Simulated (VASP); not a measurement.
# Re4S in VASP: further runs

Re4S is run at these levels: PBE; tasks: single point, relaxation of the atoms.

Everything below comes from runs of VASP 6.6.1. Logs are shortened: lines on timing, memory, paths and dates and some standing lists are left out, and cuts for length are marked.

## Step 1: The cell of the first run

The cell holds a slab with vacuum, 5 atoms: a = 2.760 Å, b = 2.760 Å, c = 24.686 Å, α = 90.00°, β = 90.00°, γ = 60.00°.

## Step 2: Single point, PBE

File INCAR:

```
SYSTEM = Re4S
ALGO = Normal ; DIPOL = 0.5 0.5 0.494
EDIFF = 1E-6 ; ENCUT = 520
GGA = PE ; IDIPOL = 3
ISIF = 2 ; ISMEAR = -1
LASPH = .True. ; LCHARG = .True.
LDIPOL = .True. ; LELF = .True.
LREAL = .False. ; LVACPOTAV = .True.
LVHAR = .True. ; LWAVE = .False.
NBANDS = 25 ; NELM = 60
PREC = Accurate ; SIGMA = 0.1
```

File KPOINTS:

```
k-points
0
Gamma
  12 12 1
  0 0 0
```

File POSCAR:

```
Re4S
1.0
    2.7600000000      0.0000000000      0.0000000000
    1.3800000000      2.3902301144      0.0000000000
    0.0000000000      0.0000000000     24.6861000000
Re S
4 1
Direct
    0.6666666667      0.6666666667      0.3159672852
    0.0000000000      0.0000000000      0.4062488607
    0.6666666667      0.6666666667      0.4967750771
    0.0000000000      0.0000000000      0.5908394317
    0.3333333333      0.3333333333      0.6609300151
```

Potentials or basis: VASP PAW PBE potentials, release 64 (Re, S).

Launch:

```console
$ cat potpaw_PBE.64/Re/POTCAR potpaw_PBE.64/S/POTCAR > POTCAR
$ mpirun -np 1 vasp_std > vasp.out
```

OUTCAR:

```text
SYSTEM = Re4S
   EDIFF = 1E-6
   ENCUT = 520
   GGA = PE
   ISIF = 2
   ISMEAR = -1
   LASPH = .True.
   LREAL = .False.
   NELM = 60
   PREC = Accurate

 ion  position               nearest neighbor table
   1  0.667  0.667  0.316-   2 2.74   2 2.74   2 2.74
   2  0.000  0.000  0.406-   1 2.74   1 2.74   1 2.74   3 2.74   3 2.74   3 2.74
   3  0.667  0.667  0.497-   2 2.74   2 2.74   2 2.74   4 2.82   4 2.82   4 2.82
   4  0.000  0.000  0.591-   5 2.35   5 2.35   5 2.35   3 2.82   3 2.82   3 2.82
   5  0.333  0.333  0.661-   4 2.35   4 2.35   4 2.35

  LATTYP: Found a hexagonal cell.
 ALAT       =     2.7600000000
 C/A-ratio  =     8.9442391306

  Lattice vectors:

 A1 = (  -1.3800000000,  -2.3902301144,   0.0000000000)
 A2 = (   2.7600000000,   0.0000000000,   0.0000000000)
 A3 = (   0.0000000000,   0.0000000000,  24.6861000000)

Analysis of symmetry for initial positions (statically):
=====================================================================
 Subroutine PRICEL returns:
 Original cell was already a primitive cell.

 Routine SETGRP: Setting up the symmetry group for a
 hexagonal supercell.

 Subroutine GETGRP returns: Found  6 space group operations
 (whereof  6 operations were pure point group operations)
 out of a pool of 24 trial point group operations.

The static configuration has the point symmetry C_3v.

Analysis of symmetry for dynamics (positions and initial velocities):
=====================================================================
 Subroutine PRICEL returns:
 Original cell was already a primitive cell.

 Routine SETGRP: Setting up the symmetry group for a
 hexagonal supercell.

 Subroutine GETGRP returns: Found  6 space group operations
 (whereof  6 operations were pure point group operations)
 out of a pool of 24 trial point group operations.

The dynamic configuration has the point symmetry C_3v.

 Subroutine INISYM returns: Found  6 space group operations
 (whereof  6 operations are pure point group operations),
 and found     1 'primitive' translations

----------------------------------------------------------------------------------------

                                     Primitive cell

  volume of cell :     162.8551

  direct lattice vectors                    reciprocal lattice vectors
     2.760000000  0.000000000  0.000000000     0.362318841 -0.209184880  0.000000000
     1.380000000  2.390230114  0.000000000     0.000000000  0.418369760  0.000000000
     0.000000000  0.000000000 24.686100000     0.000000000  0.000000000  0.040508626
[... 90 lines left out ...]
   ISIF   =      2    stress and relaxation
   ISYM   =      2    0-nonsym 1-usesym 2-fastsym
   POTIM  = 0.5000    time-step for ionic-motion
   TEBEG  =    0.0;   TEEND  =   0.0 temperature during run
   PSTRESS=    0.0 pullay stress
   NELECT =      34.0000    total number of electrons
   NUPDOWN=      -1.0000    fix difference up-down
   EMIN   =  10.00;   EMAX   =-10.00  energy-range for DOS
   EFERMI =   0.00;   METHOD = LEGACY
   ISMEAR =    -1;   SIGMA  =   0.10  broadening in eV -4-tet -1-fermi 0-gaus
   EFERMI_NEDOS =   21; number of points for ismear=-14 and -15
   IALGO  =     38    algorithm
   IMIX   =      4    mixing-type and parameters
     AMIX     =   0.40;   BMIX     =  1.00
     AMIX_MAG =   1.60;   BMIX_MAG =  1.00
  volume/ion in A,a.u.               =      32.57       219.80
  Fermi-wavevector in a.u.,A,eV,Ry     =   0.971182  1.835268 12.832945  0.943195
  Thomas-Fermi vector in A             =   2.101378
   LORBIT       =      0    0 simple, 1 ext, 2 COOP (PROOUT), +10 PAW based schemes
   GGA     = PE    functional components
   LHFCALC =     F    Hartree Fock is set to
   AEXX    =    0.0000 exact exchange contribution
   IVDW    =     0    specifies the selected vdW correction
   LEPSILON=     F    determine dielectric tensor
   LRPA    =     F    only Hartree local field effects (RPA)
 non-spin polarized calculation
  energy-cutoff  :      520.00
  volume of cell :      162.86
 maximum number of plane-waves:      4415
 NGX is ok and might be reduce to    24
   NGX = 11   NGY = 11   NGZ = 91

 dipolmoment           0.000000      0.000000      0.000942 electrons x Angstroem

 number of electron      34.0000000 magnetization

 dipolmoment           0.000000      0.000000     -0.027836 electrons x Angstroem

 Free energy of the ion-electron system (eV)
  ---------------------------------------------------
  ext. energy  EPLUGINS =         0.00000000
  ---------------------------------------------------
  free energy    TOTEN  =       -52.58092771 eV

  energy without entropy =      -52.43230499  energy(sigma->0) =      -52.50661635

 E-fermi :   1.2251     XC(G=0):  -6.5922

 val. band max:        1.1631787980   @ k =   0.1667   0.0833   0.0000
 cond. band min:       1.2393770775   @ k =   0.2500  -0.0000   0.0000
 fundamental gap:      0.0761982795
 Fermi energy:         1.2251427004

 k-point     1 :       0.0000    0.0000    0.0000
  band No.  band energies     occupation
      1     -15.7416      2.00000
      2      -8.2642      2.00000
      3      -7.4258      2.00000
      4      -6.1692      2.00000
      5      -5.4075      2.00000
      6      -2.7888      2.00000
[... 521 lines left out ...]
     24       5.3610      0.00000
     25       7.0644      0.00000

------------------------ aborting loop because EDIFF is reached ----------------------------------------

  FORCE on cell =-STRESS in cart. coord.  units (eV):
  Direction    XX          YY          ZZ          XY          YZ          ZX
  --------------------------------------------------------------------------------------
  -------------------------------------------------------------------------------------
  Total        4.8239780      4.8239780     -1.4766691      0.0000000     -0.0000000      0.0000000
  in kB       47.4585673     47.4585673    -14.5275538      0.0000000     -0.0000000      0.0000000
  external PRESSURE =      26.7965269 kB  Pullay stress =       0.0000000 kB

 VOLUME and BASIS-vectors are now :
 -----------------------------------------------------------------------------
  energy-cutoff  :      520.00
  volume of cell :      162.86
      direct lattice vectors                 reciprocal lattice vectors
     2.760000000  0.000000000  0.000000000     0.362318841 -0.209184880  0.000000000
     1.380000000  2.390230114  0.000000000     0.000000000  0.418369760  0.000000000
     0.000000000  0.000000000 24.686100000     0.000000000  0.000000000  0.040508626

 POSITION                                       TOTAL-FORCE (eV/Angst)
 -----------------------------------------------------------------------------------
      2.76000      1.59349      7.80000        -0.000000     -0.000000      0.682206
      0.00000      0.00000     10.02870         0.000000     -0.000000     -0.656189
      2.76000      1.59349     12.26344         0.000000     -0.000000     -0.017817
      0.00000      0.00000     14.58552        -0.000000     -0.000000     -0.119738
      1.38000      0.79674     16.31578        -0.000000      0.000000      0.111538
 -----------------------------------------------------------------------------------
    total drift:                                0.000000      0.000000     -0.004616

  FREE ENERGIE OF THE ION-ELECTRON SYSTEM (eV)
  ---------------------------------------------------
  free  energy   TOTEN  =       -52.5809277081 eV

  energy  without entropy=      -52.4323049869  energy(sigma->0) =      -52.50661635

 vacuum level on the upper side and lower side of the slab         5.522         6.281
```

stdout:

```text
POSCAR found type information on POSCAR ReS
 POSCAR found :  2 types and       5 ions
 scaLAPACK will be used
 LDA part: xc-table for (Slater+PW92), standard interpolation
 POSCAR, INCAR and KPOINTS ok, starting setup
 FFT: planning ... GRIDC
 FFT: planning ... GRID_SOFT
 FFT: planning ... GRID
 WAVECAR not read
 entering main loop
 -----------------------------------------------------------------------------
|                                                                             |
|           W    W    AA    RRRRR   N    N  II  N    N   GGGG   !!!           |
|           W    W   A  A   R    R  NN   N  II  NN   N  G    G  !!!           |
|           W    W  A    A  R    R  N N  N  II  N N  N  G       !!!           |
|           W WW W  AAAAAA  RRRRR   N  N N  II  N  N N  G  GGG   !            |
|           WW  WW  A    A  R   R   N   NN  II  N   NN  G    G                |
|           W    W  A    A  R    R  N    N  II  N    N   GGGG   !!!           |
|                                                                             |
|     Did not find any points to average over, which means that no vacuum     |
|     field-free region was found. Please increase the size of  your cell     |
|     in the dimension of the dipole correction to obtain accurate            |
|     workfunction values.                                                    |
|                                                                             |
 -----------------------------------------------------------------------------
```

Run time: 2.8 min. Hardware: 1 thread of Intel Xeon Platinum 8559C (Emerald Rapids), shared host; peak memory 0.34 GiB.

What came out:

```yaml
Free_energy: -52.5809 eV
Largest_force: 0.682 eV/Å
Band_gap_on_the_k_mesh: zero (bands 17 and 18 overlap by 1.88 eV)
```

Forces on the atoms (eV/Å):
```
Re   0.000  0.000  0.682
Re   0.000  0.000 -0.656
Re   0.000  0.000 -0.018
Re   0.000  0.000 -0.120
S    0.000  0.000  0.112
```

Caveat: spin-orbit coupling is left out, which moves the levels of the heavy elements.

## Step 3: Relaxation of the atoms, PBE

File INCAR:

```
PREC = Accurate
ENCUT = 520
EDIFF = 1E-7
ISMEAR = -1
SIGMA = 0.1
LREAL = F
LASPH = T
NELM = 80
ALGO = Normal
ISIF = 2
LWAVE = F
LCHARG = F
LDIPOL = T
IDIPOL = 3
DIPOL = 0.5 0.5 0.495
GGA = PE
IBRION = 2
NSW = 80
EDIFFG = -0.01
```

File KPOINTS:

```
Automatic mesh
0
Gamma
  12 12 1
```

File POSCAR:

```
Re4S
1.0
    2.7600000000      0.0000000000      0.0000000000
    1.3800000000      2.3902301144      0.0000000000
    0.0000000000      0.0000000000     24.6861000000
Re S
4 1
Selective dynamics
Direct
    0.6666666667      0.6666666667      0.3159672852  F F F
    0.0000000000      0.0000000000      0.4062488607  F F F
    0.6666666667      0.6666666667      0.4965304362  T T T
    0.0000000000      0.0000000000      0.5868120116  T T T
    0.3333333333      0.3333333333      0.6679749643  T T T
```

Potentials or basis: VASP PAW PBE potentials, release 64 (Re, S).

Launch:

```console
$ cat potpaw_PBE.64/Re/POTCAR potpaw_PBE.64/S/POTCAR > POTCAR
$ mpirun -np 1 vasp_std > vasp.out
```

OUTCAR:

```text
PREC = Accurate
   ENCUT = 520
   EDIFF = 1E-7
   ISMEAR = -1
   LREAL = F
   LASPH = T
   NELM = 80
   ISIF = 2
   GGA = PE
   IBRION = 2
   NSW = 80
   EDIFFG = -0.01

 ion  position               nearest neighbor table
   1  0.667  0.667  0.316-   2 2.74   2 2.74   2 2.74
   2  0.000  0.000  0.406-   3 2.74   1 2.74   3 2.74   1 2.74   3 2.74   1 2.74
   3  0.667  0.667  0.497-   4 2.74   4 2.74   4 2.74   2 2.74   2 2.74   2 2.74
   4  0.000  0.000  0.587-   5 2.56   5 2.56   5 2.56   3 2.74   3 2.74   3 2.74
   5  0.333  0.333  0.668-   4 2.56   4 2.56   4 2.56

  LATTYP: Found a hexagonal cell.
 ALAT       =     2.7600000000
 C/A-ratio  =     8.9442391306

  Lattice vectors:

 A1 = (  -1.3800000000,  -2.3902301144,   0.0000000000)
 A2 = (   2.7600000000,   0.0000000000,   0.0000000000)
[... 399 lines left out ...]

  energy without entropy =      -52.43267410  energy(sigma->0) =      -52.50706583

 E-fermi :   1.2226     XC(G=0):  -6.6136

 val. band max:        1.1651867671   @ k =   0.1667   0.0833   0.0000
 cond. band min:       1.2371013127   @ k =   0.2500  -0.0000   0.0000
 fundamental gap:      0.0719145456
 Fermi energy:         1.2225871784

 k-point     1 :       0.0000    0.0000    0.0000
  band No.  band energies     occupation
      1     -15.7198      2.00000
      2      -8.2678      2.00000
      3      -7.4190      2.00000
      4      -6.1677      2.00000
      5      -5.4106      2.00000
      6      -2.8186      2.00000
[... 445 lines left out ...]
     20       3.2654      0.00000
     21       3.4789      0.00000

------------------------ aborting loop because EDIFF is reached ----------------------------------------

 vacuum level on the upper side and lower side of the slab       (xc-potential included)        -0.444         0.294

  FORCE on cell =-STRESS in cart. coord.  units (eV):
  Direction    XX          YY          ZZ          XY          YZ          ZX
  --------------------------------------------------------------------------------------
  -------------------------------------------------------------------------------------
  Total        4.7188269      4.7188269     -1.5948132      0.0000000     -0.0000000      0.0000000
  in kB       46.4240845     46.4240845    -15.6898624      0.0000000     -0.0000000      0.0000000
  external PRESSURE =      25.7194356 kB  Pullay stress =       0.0000000 kB
[... 20 lines left out ...]
  FREE ENERGIE OF THE ION-ELECTRON SYSTEM (eV)
  ---------------------------------------------------
  free  energy   TOTEN  =       -52.5814575485 eV

  energy  without entropy=      -52.4326741019  energy(sigma->0) =      -52.50706583

 reached required accuracy - stopping structural energy minimisation

 vacuum level on the upper side and lower side of the slab         5.461         6.213
```

It took 16 min on 1 thread of Intel Xeon Platinum 8559C (Emerald Rapids), shared host; peak memory 0.35 GiB.

Results:

* Free energy: -52.5815 eV
* Energy gained by relaxing: 59.5 meV/atom
* Ionic steps: 14
* Band gap on the k mesh: zero (bands 17 and 18 overlap by 1.88 eV)

The path:
```tsv
step	energy change (eV)	largest force on free atoms (eV/Å)	pressure (GPa)
1	0.0000	1.8576	-0.10
2	-0.2546	0.9286	0.96
3	-0.2935	0.1454	1.99
4	-0.2936	0.1113	1.92
5	-0.2944	0.0857	1.99
6	-0.2956	0.0971	2.14
7	-0.2952	0.2438	2.46
8	-0.2958	0.1504	2.26
9	-0.2965	0.1163	2.33
10	-0.2973	0.0476	2.46
11	-0.2970	0.0965	2.74
12	-0.2975	0.0108	2.57
13	-0.2975	0.0103	2.57
14	-0.2975	0.0042	2.57
```

Final structure:
```
Re S
1.0
     2.76000    0.00000    0.00000
     1.38000    2.39023    0.00000
     0.00000    0.00000   24.68610
Re S
4 1
Direct
  0.66667 0.66667 0.31597
  0.00000 0.00000 0.40625
  0.66667 0.66667 0.49669
  0.00000 0.00000 0.59061
  0.33333 0.33333 0.66107
```

Levels at points of the mesh, in eV from the Fermi level:
| k point | band 14 | band 15 | band 16 | band 17 | band 18 | band 19 | band 20 | band 21 |
| --- | --- | --- | --- | --- | --- | --- | --- | --- |
| (0.00, 0.00, 0.00) | -1.53 | -1.53 | -1.02 | -1.02 | 0.06 | 0.06 | 0.13 | 0.92 |
| (0.50, 0.00, 0.00) | -0.81 | -0.35 | 0.34 | 1.32 | 2.22 | 2.41 | 3.28 | 3.36 |

Caveat: spin-orbit coupling is left out, which moves the levels of the heavy elements.
